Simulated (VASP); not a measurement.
```xyz
4
Lattice="2.1669 -3.7407 0.0000 2.1669 3.7407 0.0000 0.0000 0.0000 7.1880" Properties=species:S:1:pos:R:3 pbc="T T T"
Cd     2.1669    -1.2469     3.5940
Cd     2.1669     1.2469     0.0000
Se     2.1669    -1.2469     6.2967
Se     2.2060     1.2469     2.7027
```

The base run (VASP): PBE GGA, plane waves, VASP's PBE PAW potentials (set 64). Settings: 400 eV cut-off, 5×5×3 Γ-centred mesh, Gaussian smearing of 0.050 eV, potentials Cd Se.

The k-point mesh is varied, in both its spacing (KSPACING) and its centring (KGAMMA), so rows that differ in both don't show the effect of spacing alone; ΔE counts from the most expensive setting. The base run took about 20 core-seconds. The timings are rough (shared machines, no repeats); factors under 2 mean little.

Pressures at a finite cut-off, here 400 eV, hold a Pulay part, which wasn't tested here.

```csv
setting,cost over the base run,electronic steps,ΔE (meV/atom),pressure (GPa)
"KGAMMA = .TRUE., KSPACING = 0.6, KPOINTS file removed",about 1/3,14,53.7,1.31
base run,reference,14,4.2,0.96
"KGAMMA = .TRUE., KSPACING = 0.35, KPOINTS file removed",within a factor of 2,14,4.2,0.96
"KGAMMA = .FALSE., KSPACING = 0.3, KPOINTS file removed",within a factor of 2,14,0.1,0.94
"KGAMMA = .FALSE., KSPACING = 0.2, KPOINTS file removed",about 5 times,14,0.1,0.93
"KGAMMA = .TRUE., KSPACING = 0.16, KPOINTS file removed",about 8 times,14,0.0,0.93
```

Left out are runs that failed, have no time on record or changed the cell.

The compound is CdSe in the wurtzite structure. The cell was not relaxed at this level, it is distorted from the ideal structure.
